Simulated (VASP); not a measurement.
Method: r2SCAN meta-GGA, VASP's PBE PAW potentials (set 64) (plane waves; VASP 6.6.1).

A VASP calculation is set up with these files.

**POSCAR**
```
Co
1
    1.2315525628    -2.1331118342     0.0000000000
    1.2315525628     2.1331118342     0.0000000000
    0.0000000000     0.0000000000     4.0157374022
Co
2
Direct
  0.3333330000   0.6666670000   0.2500000000
  0.6666670000   0.3333330000   0.7500000000
```

File KPOINTS:
```
Automatic mesh
0
gamma
 18 18 10
0 0 0
```

INCAR:
```
# general
SYSTEM  = Co
PREC    = Accurate
ENCUT   = 400   # plane-wave cut-off (eV)
LREAL   = .FALSE.   # projection in real space or not
LASPH   = .TRUE.

# electronic loop
EDIFF   = 1E-6
NELM    = 100
ALGO    = Normal
LMAXMIX = 4   # l cut-off of mixed one-centre charges
LMIXTAU = .TRUE.

# smearing
ISMEAR  = 0   # Gaussian
SIGMA   = 0.05   # width (eV)

# functional
METAGGA = R2SCAN

# spin
ISPIN   = 2   # spin-polarised
MAGMOM  = 1.7 -1.7

# ions
ISIF    = 2   # forces and stress, cell fixed

# output
LWAVE   = .FALSE.
LCHARG  = .FALSE.
LORBIT  = 11
```

POTCAR, in this order: Co (PBE.64 set). Program: vasp_std.

Output of the run:

OUTCAR:
```
 ion  position               nearest neighbor table
   1  0.333  0.667  0.250-   2 2.46   2 2.46   2 2.46   2 2.46   2 2.46   2 2.46
   2  0.667  0.333  0.750-   1 2.46   1 2.46   1 2.46   1 2.46   1 2.46   1 2.46
  LATTYP: Found a hexagonal cell.
 ALAT       =     2.4631053189
 C/A-ratio  =     1.6303555400
 Subroutine PRICEL returns:
 Original cell was already a primitive cell.
 Subroutine GETGRP returns: Found 24 space group operations
The static configuration has the point symmetry D_3d.
 The point group associated with its full space group is D_6h.
The dynamic configuration has the point symmetry D_3d.
The overall configuration has the point symmetry D_3d.
 Subroutine INISYM returns: Found 24 space group operations
 Subroutine IBZKPT returns following result:
 Found    222 irreducible k-points:

 Following reciprocal coordinates:
            Coordinates               Weight
  0.000000  0.000000  0.000000      1.000000
  0.055556  0.000000  0.000000      6.000000
  0.111111  0.000000  0.000000      6.000000
  0.166667  0.000000  0.000000      6.000000
  0.222222  0.000000  0.000000      6.000000
  0.277778  0.000000  0.000000      6.000000
  0.333333  0.000000  0.000000      6.000000
  0.388889  0.000000  0.000000      6.000000
  0.444444  0.000000  0.000000      6.000000
  0.500000  0.000000  0.000000      3.000000
  0.055556  0.055556  0.000000      6.000000
  0.111111  0.055556  0.000000     12.000000
  0.166667  0.055556  0.000000     12.000000
  0.222222  0.055556  0.000000     12.000000
  0.277778  0.055556  0.000000     12.000000
  0.333333  0.055556  0.000000     12.000000
  0.388889  0.055556  0.000000     12.000000
  0.444444  0.055556  0.000000     12.000000
  0.111111  0.111111  0.000000      6.000000
  0.166667  0.111111  0.000000     12.000000
  0.222222  0.111111  0.000000     12.000000
...
```

### OSZICAR
```
       N       E                     dE             d eps       ncg     rms          rms(c)
DAV:   1     0.645493288641E+02    0.64549E+02   -0.75957E+03 11733   0.163E+03
DAV:   2    -0.288292386024E+02   -0.93379E+02   -0.87824E+02 11574   0.285E+02
DAV:   3    -0.312703416183E+02   -0.24411E+01   -0.23532E+01 12334   0.658E+01
DAV:   4    -0.313086121375E+02   -0.38271E-01   -0.38203E-01 17178   0.644E+00
DAV:   5    -0.313091060995E+02   -0.49396E-03   -0.49392E-03 13314   0.674E-01    0.175E+01
DAV:   6    -0.265959011625E+02    0.47132E+01   -0.31853E+01 12194   0.122E+02    0.110E+01
DAV:   7    -0.257234779392E+02    0.87242E+00   -0.41369E+00 12289   0.417E+01    0.459E+00
DAV:   8    -0.257661115510E+02   -0.42634E-01   -0.12496E-01 14882   0.481E+00    0.221E+00
DAV:   9    -0.257812178603E+02   -0.15106E-01   -0.14317E-01 16374   0.525E+00    0.109E+00
DAV:  10    -0.257934435002E+02   -0.12226E-01   -0.53587E-02 17654   0.395E+00    0.538E-01
DAV:  11    -0.257977086486E+02   -0.42651E-02   -0.80810E-03 17823   0.178E+00    0.201E-01
DAV:  12    -0.257982263478E+02   -0.51770E-03   -0.16014E-03 16706   0.844E-01    0.105E-01
DAV:  13    -0.257984409571E+02   -0.21461E-03   -0.42242E-04 15832   0.547E-01    0.617E-02
DAV:  14    -0.257984178456E+02    0.23112E-04   -0.10095E-04 17286   0.207E-01    0.203E-02
DAV:  15    -0.257984186656E+02   -0.82004E-06   -0.12746E-05 14678   0.793E-02    0.671E-03
DAV:  16    -0.257984185087E+02    0.15689E-06   -0.44116E-06  9427   0.416E-02
   1 F= -.25798419E+02 E0= -.25797798E+02  d E =-.124057E-02  mag=     0.0000
```

**OUTCAR**
```
------------------------ aborting loop because EDIFF is reached ----------------------------------------
  FORCE on cell =-STRESS in cart. coord.  units (eV):
  Direction    XX          YY          ZZ          XY          YZ          ZX
  --------------------------------------------------------------------------------------
  Total       -0.2700534     -0.2700534      3.3095951      0.0000000     -0.0000000      0.0000000
  in kB      -20.5068209    -20.5068252    251.3179835      0.0000000     -0.0000000      0.0000000
  external PRESSURE =      70.1014458 kB  Pullay stress =       0.0000000 kB
  volume of cell :       21.10
      direct lattice vectors                 reciprocal lattice vectors
     1.231552563 -2.133111834  0.000000000     0.405991604 -0.234399337  0.000000000
     1.231552563  2.133111834  0.000000000     0.405991604  0.234399337  0.000000000
     0.000000000  0.000000000  4.015737402     0.000000000  0.000000000  0.249020267
 POSITION                                       TOTAL-FORCE (eV/Angst)
 -----------------------------------------------------------------------------------
      1.23155      0.71104      1.00393        -0.000000      0.000000      0.000000
      1.23155     -0.71104      3.01180         0.000000     -0.000000      0.000000
 -----------------------------------------------------------------------------------
    total drift:                               -0.000023     -0.000007     -0.000026
  FREE ENERGIE OF THE ION-ELECTRON SYSTEM (eV)
  ---------------------------------------------------
  free  energy   TOTEN  =       -25.7984185087 eV

  energy  without entropy=      -25.7971779427  energy(sigma->0) =      -25.79779823

 total charge

# of ion       s       p       d       tot
------------------------------------------
    1        0.527   0.604   7.220   8.351
    2        0.527   0.604   7.220   8.351
--------------------------------------------------
tot          1.053   1.209  14.441  16.702

 magnetization (x)

# of ion       s       p       d       tot
------------------------------------------
    1        0.004   0.013   1.699   1.716
    2       -0.004  -0.013  -1.699  -1.716
--------------------------------------------------
tot          0.000   0.000   0.000   0.000
```
(Selected blocks of OUTCAR.)

The crystal is Co in the hcp structure, with the moments of its two sites set antiparallel. This is not the ground state: hcp cobalt is ferromagnetic. The cell was held fixed and is not relaxed for this antiferromagnetic order, as the large stress along c shows.
